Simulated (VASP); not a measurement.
VASP runs on ZnSnO$_{3}$ (space group R3c) share one base input (HSE06 screened hybrid, plane waves, VASP's PBE PAW potentials (set 64)) and change the settings named in each case.

INCAR:
```
! general
SYSTEM   = ZnSnO3
PREC     = Accurate
ENCUT    = 400   ! plane-wave cut-off (eV)
LREAL    = F   ! projection in real space or not
LASPH    = T   ! aspherical one-centre terms
ISYM     = 3

! electronic loop
EDIFF    = 1E-6
NELM     = 100   ! most electronic steps
ALGO     = Normal
LMAXMIX  = 4

! smearing
ISMEAR   = 0   ! Gaussian
SIGMA    = 0.01   ! width (eV)

! functional
GGA      = PE
LHFCALC  = T
AEXX     = 0.25
HFSCREEN = 0.2   ! 1/Angstrom
PRECFOCK = Fast

! ions
ISIF     = 2   ! forces and stress, cell fixed

! output
LWAVE    = F
LCHARG   = F
```

### KPOINTS
```
Automatic
0
Gamma
 3 3 3
```

File POSCAR:
```
ZnSnO3
1
    2.7404580000     1.5822040000     4.8567010000
   -2.7404580000     1.5822040000     4.8567010000
    0.0000000000    -3.1644090000     4.8567010000
Zn Sn O
2 2 6
Direct
  0.2840700000   0.2840700000   0.2840700000
  0.7840700000   0.7840700000   0.7840700000
  0.0018400000   0.0018400000   0.0018400000
  0.5018400000   0.5018400000   0.5018400000
  0.8927700000   0.2128100000   0.6071000000
  0.6071000000   0.8927700000   0.2128100000
  0.2128100000   0.6071000000   0.8927700000
  0.1071000000   0.7128100000   0.3927700000
  0.7128100000   0.3927700000   0.1071000000
  0.3927700000   0.1071000000   0.7128100000
```

POTCAR, in this order: Zn Sn_d O (PBE.64 set). Program: vasp_std.

```json
[
 {"change": "base run", "E(σ→0) (eV/atom)": "-6.9111", "pressure (GPa)": "-22.56"},
 {"change": "AEXX removed, HFSCREEN removed, ISYM removed, LHFCALC removed, PRECFOCK removed", "E(σ→0) (eV/atom)": "-5.4543", "pressure (GPa)": "-15.36"},
 {"change": "HFRCUT = -1, HFSCREEN removed", "E(σ→0) (eV/atom)": "-7.3277", "pressure (GPa)": "-22.79"},
 {"change": "KPOINTS 1×1×1 Γ-centred mesh", "E(σ→0) (eV/atom)": "-6.8585", "pressure (GPa)": "-25.00"},
 {"change": "KPOINTS 2×2×2 Γ-centred mesh", "E(σ→0) (eV/atom)": "-6.9049", "pressure (GPa)": "-22.94"},
 {"change": "ENCUT = 320", "E(σ→0) (eV/atom)": "-6.9746", "pressure (GPa)": "?"},
 {"change": "ENCUT = 360", "E(σ→0) (eV/atom)": "-6.9285", "pressure (GPa)": "?"},
 {"change": "KPOINTS 1×1×1 Γ-centred mesh", "E(σ→0) (eV/atom)": "-6.8585", "pressure (GPa)": "-25.00"},
 {"change": "EDIFF = 1E-06", "E(σ→0) (eV/atom)": "-6.9111", "pressure (GPa)": "-22.56"}
]
```

The pressures include Pulay stress from the finite plane-wave basis, an artefact that changes strongly with ENCUT and isn't converged away at 400 eV. They are not the crystal's true pressure at this volume.

Question: Complete the blanks with the pressures as VASP prints them, Pulay stress included.

Answer: 
- ENCUT = 360, pressure (GPa): -29.34
- ENCUT = 320, pressure (GPa): -42.41

Energies of different potentials or functionals have different zeros.  Unless said otherwise, spin-orbit coupling is left out, though it shifts the bands of the heavy elements here.

Left out are runs that ran out of time, are held back, or changed the cell or the kind of run, fixed moments of cells without a moment, rows past the twelfth, gaps on odd meshes, pressures of charged cells and columns that move by less than the noise.

The structure comes from a computed database's ZnSnO3 entry; how it stands against other phases isn't given here. The cell was not relaxed at this level, its lattice was scaled by up to 2.5 %.
